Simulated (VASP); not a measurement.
The cell holds one NiSi2 (fluorite) (111) slab, with vacuum along c, ions free to move until forces fall under 0.03 eV/Å, no reconstruction beyond this cell, dipole correction on.

Given:

```
NiSi2
1.0
    3.85577     0.00000     0.00000
   -1.92788     3.33919     0.00000
    0.00000     0.00000    24.56356
Si Ni
6 3
Cartesian
  1.92789   1.11306   8.48696
  0.00000   2.22613  11.49949
  0.00000   0.00000   9.89800
  0.00000   0.00000  14.66556
  1.92789   1.11306  13.06408
  0.00000   2.22613  16.07660
  0.00000   2.22613   9.18525
  0.00000   0.00000  12.28178
  1.92789   1.11306  15.37831
```

Level of theory: PBE GGA, VASP's PBE PAW potentials (set 64) (plane waves; VASP). Run with 400 eV cut-off, 8×8×1 Γ-centred mesh, first-order Methfessel-Paxton smearing of 0.10 eV, potentials Si Ni.

Slab and bulk use different k-meshes, so the surface energy is good to a few per cent at best.

### Question
Predict its surface energy, work function, band gap (on the k-mesh).

### Answer

| Item | Value |
|---|---|
| surface energy | 1.00 J/m^2 |
| work function | 4.54 eV |
| band gap (on the k-mesh) | none (metal, semimetal or under 0.01 eV) |

The cell is a thin slab with vacuum, built from NiSi2 (fluorite): (111) face. The run is not spin-polarised, so no magnetic state was tried.
